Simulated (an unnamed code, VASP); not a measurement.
# Re2W (Re-W-Re stack, (111) layers): VASP beside the unnamed code, part 2 of 2

One calculation is typed for both programs; each brings its own data sets. How far apart do they land? Of the first pair: The structure shown is the start of the unnamed-code relaxation below; VASP solves that cell, so the two are compared at the walk's first step.

VASP 6.6.1 and the unnamed code.

So far. Step 6 (VASP: single point, PBE, relaxed cell, pair 2): The run ends at a pressure of -0.34 GPa, with forces up to 0.11 eV/Å.

### Step 7. Side by side

What differs besides the data sets and the points named for the pairs above, as far as they apply: the data sets hold 44 valence electrons in the unnamed code (on its default PAW (the set named soft_2) files) and 20 in VASP. Total energies have different zeros and are not compared.

Forces (eV/Å; atoms numbered as in POSCAR):

```
atom      unnamed x, y, z          VASP x, y, z
 Re1  0.000, 0.000, 0.000   0.000, 0.000, 0.109
 Re2  0.000, 0.000, 0.000  0.000, 0.000, -0.109
  W3  0.000, 0.000, 0.000   0.000, 0.000, 0.000
```

The forces differ by 52 meV/Å r.m.s., where the r.m.s. force is 0.000 eV/Å in the unnamed code and 0.052 eV/Å in VASP: the atoms lie near their places of rest in the unnamed code, so a percentage would say little (all taken over all components). Where the cell holds vacuum, a pressure given here is an average over it and none of the material.

### Step 8. The unnamed code: relaxation, PBE

This run makes the geometry at which the two programs are then compared.

The structure compared here is the end of the unnamed-code relaxation.

Input file input.yaml:

```yaml
crystal:
  lattice:
    - [2.7397311087, 0.0, 0.0]
    - [-1.3698655543, 2.3726767396, 0.0]
    - [0.0, 0.0, 32.9945363865]
  atoms:
    - { symbol: Re, position: [0.0, 0.0, 0.168006251] }
    - { symbol: W, position: [0.3333333333, 0.6666666667, 0.2363614057] }
    - { symbol: Re, position: [0.6666666667, 0.3333333333, 0.3047165604] }
  periodic: [true, true, false]
kpoints:
  mp_grid: { grid: [12, 12, 1] }
hamiltonian:
  xc: pbe
scf:
  occupations: { method: methfessel_paxton, width: 0.2 }
output:
  forces: true
  stress: true
  eigenvalues: true
  write_density: true
  write_potential: true
  elf: true
  volumetric_format: npy
relax:
  adjacent_minimum: "off"
  f_tol: 0.001
  max_steps: 60
  cell: { stress_2d_tol: 0.002 }
```

Started as:

```
dft run input.yaml --threads 4 --pin off --max-ram 16384MiB --backend cpu --events-out ev --progress --plain --runs-dir out
```

Numbers of over 12 decimals in the logs are rounded to 6 here.

Log:

```text
[...]
Crystal: 3 atoms, lattice volume = 214.481 Å³
Basis set: ecut = 420 eV, 4209 PW (Γ), exchange–correlation on 40×40×450 points (8 copies of the dense FFT grid, shifted against one another)
Bands: 27, of which v1, the nominal top of the filled ones, is band 22 counted from 1 (21 counted from 0)
Symmetry: 12 space group operations
[...]
k-points: 19 of 144
[...]
--- Relaxed structure (5 steps of the walk, 5 accepted, 1 SCFs on fresh bases) ---
[...]
cell:  # Å, volume = 214.4293 Å³
    - [2.739402, -2.8864018146249588e-11, 0]
    - [-1.369701, 2.372392, 0]
    - [0, 0, 32.9945363865]
  atoms:
    - { symbol: Re, position: [0, 0, 0.167986] }
    - { symbol: W, position: [0.333333, 0.666667, 0.236361] }
    - { symbol: Re, position: [0.666667, 0.333333, 0.304737] }
[key lines of the parts left out:]
SCF converged after 7 iterations
Free energy (F): -32118.211836 eV
Fermi energy:    -5.062289 eV
P = ½ c Tr σ = -0.0000 N/m
```

Wall time 11 s (4 threads of Arm Neoverse V2, shared host); peak memory 0.58 GiB.

### Step 9. VASP: single point, PBE, relaxed cell, pair 3

The same cell, functional, mesh and smearing now go to VASP, with its own data sets.

Input file INCAR:

```
SYSTEM = Re2W
PREC = Accurate
ENCUT = 520
EDIFF = 1E-06
NELM = 120
ISMEAR = 1
SIGMA = 0.2
LREAL = .FALSE.
ALGO = Normal
GGA = PE
NBANDS = 16
LASPH = .TRUE.
LORBIT = 11
LWAVE = .FALSE.
LCHARG = .FALSE.
ISIF = 2
LDIPOL = .TRUE.
IDIPOL = 3
DIPOL = 0.5 0.5 0.236
LVHAR = .TRUE.
GGA_COMPAT = .FALSE.
NELMDL = -8
KPAR = 2
```

Input file POSCAR:

```
Re2W
1.0
    2.7394020419      0.0000000000      0.0000000000
   -1.3697010209      2.3723917595      0.0000000000
    0.0000000000      0.0000000000     32.9945363865
Re W
2 1
Direct
    0.0000000000      0.0000000000      0.1679862305
    0.6666666667      0.3333333333      0.3047365809
    0.3333333333      0.6666666667      0.2363614057
```

Input file KPOINTS:

```
Automatic mesh
0
Gamma
12 12 1
0 0 0
```

PAW data sets: Re and W (PBE family, release 64).

Started as:

```
mpirun -np 2 vasp_std
```

Log:

```text
[... set-up lines as in an earlier step ...]
 entering main loop
       N       E                     dE             d eps       ncg     rms          rms(c)
DAV:   1     0.816445577243E+02    0.81645E+02   -0.71160E+03  1072   0.996E+02
DAV:   2    -0.281308714128E+02   -0.10978E+03   -0.10363E+03  1168   0.272E+02
DAV:   3    -0.358029590471E+02   -0.76721E+01   -0.72989E+01   856   0.754E+01
DAV:   4    -0.375436610071E+02   -0.17407E+01   -0.16066E+01  1200   0.331E+01
[...]
DAV:  26    -0.351492736695E+02   -0.94456E-05   -0.32679E-06   624   0.201E-02    0.437E-03
DAV:  27    -0.351492760303E+02   -0.23608E-05   -0.38877E-07   496   0.103E-02    0.737E-03
DAV:  28    -0.351492760452E+02   -0.14947E-07   -0.12062E-07   376   0.138E-02
   1 F= -.35149276E+02 E0= -.35150706E+02  d E =0.429125E-02
```

OUTCAR, selected parts (step 9):

```text
  Total       -0.4294516     -0.4294516     -0.4929457     -0.0000000      0.0000000      0.0000000
  in kB       -3.2087851     -3.2087851     -3.6832013     -0.0000000      0.0000000      0.0000000
  external PRESSURE =      -3.3669238 kB  Pullay stress =       0.0000000 kB

 POSITION                                       TOTAL-FORCE (eV/Angst)
 -----------------------------------------------------------------------------------
      0.00000      0.00000      5.54263        -0.000000     -0.000000      0.100779
      1.36970      0.79080     10.05464         0.000000     -0.000000     -0.100779
     -0.00000      1.58159      7.79864         0.000000      0.000000     -0.000000
 -----------------------------------------------------------------------------------
    total drift:                               -0.000000      0.000000     -0.000008

  FREE ENERGIE OF THE ION-ELECTRON SYSTEM (eV)
  ---------------------------------------------------
  free  energy   TOTEN  =       -35.1492760452 eV

  energy  without entropy=      -35.1535672980  energy(sigma->0) =      -35.15070646

[... 3 further parts left out ...]
[key lines of the parts left out:]
E-fermi :  -2.3062
```

The run ends at a pressure of -0.34 GPa, with forces up to 0.10 eV/Å.

### Step 10. Differences

What differs besides the data sets and the points named for the pairs above, as far as they apply: the data sets hold 44 valence electrons in the unnamed code (on its default PAW (the set named soft_2) files) and 20 in VASP. Total energies have different zeros and are not compared.

Forces (eV/Å; atoms numbered as in POSCAR):

```
atom      unnamed x, y, z          VASP x, y, z
 Re1  0.000, 0.000, 0.000   0.000, 0.000, 0.101
 Re2  0.000, 0.000, 0.000  0.000, 0.000, -0.101
  W3  0.000, 0.000, 0.000   0.000, 0.000, 0.000
```

The forces differ by 48 meV/Å r.m.s., where the r.m.s. force is 0.000 eV/Å in the unnamed code and 0.048 eV/Å in VASP: the atoms lie near their places of rest in the unnamed code, so a percentage would say little (all taken over all components). Where the cell holds vacuum, a pressure given here is an average over it and none of the material.

### Step 11. Outcome

```
r.m.s. force difference (single point, PBE, start cell, pair 1)   : 8.4 % of the r.m.s. force
r.m.s. force difference (single point, PBE, relaxed cell, pair 2) : 52 meV/Å
r.m.s. force difference (single point, PBE, relaxed cell, pair 3) : 48 meV/Å
```

What this shows: The r.m.s. force difference is 52 meV/Å (single point, PBE, relaxed cell, pair 2), beyond the 12 meV/Å picked in this series as the mark of a large difference. The data sets hold unlike numbers of valence electrons (44 in the unnamed code and 20 in VASP), so part of the differences may come from the potentials. What causes the difference of the single point, PBE, start cell, pair 1 pair stays open here. What causes the difference of the single point, PBE, relaxed cell, pair 2 pair stays open here. What causes the difference of the single point, PBE, relaxed cell, pair 3 pair stays open here. 2 further pairs of this series are not shown here. How closely two codes agree says nothing of how well the functional describes the real material.

[Lines on the potential files, build, host, timing and source positions are cut from VASP's logs without a mark.]

[Logs are printed without paths, hosts, clocks, repeated set-up lines and the standing remarks that a program may print on its own settings, such as how far it seeks lower states.]

[Hosts, paths, dates, database ids (printed as entryN), source tags and the programs' standing remarks are cut or masked in the printed files.]

[VASP runs that did not converge can be left out without a line of their own.]
